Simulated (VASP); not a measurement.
A periodic (001) film of BAs (zinc blende) under uniaxial in-plane strain along a face diagonal of the cubic cell, with the perpendicular in-plane axis held at its unstrained length, and the normal axis and ions relaxed with PBEsol. Gaps from PBEsol in VASP (PAW), over mesh and path in the film cell's folded zone.

```tsv
strain (%)	gap (eV)
-1	0.975
+1	0.936
```

### Question
Take the line through the two rows and predict the gap at +2 %.

### Answer
The slope is -0.019 eV per cent, which gives 0.956 + (-0.019)(+2) = 0.92 eV. The run gave 0.82 eV, -0.10 eV from the line, so the dependence isn't linear over this range; the two rows lie on either side of zero strain. Strain splits the degenerate band edges of the cubic crystal, and different branches set the gap under compression and under tension, so the line cuts across a kink and its slope holds on neither side.

Runs of the series that failed, ran out of time, didn't relax or are held back are left out.

The compound is BAs in the zinc blende structure.
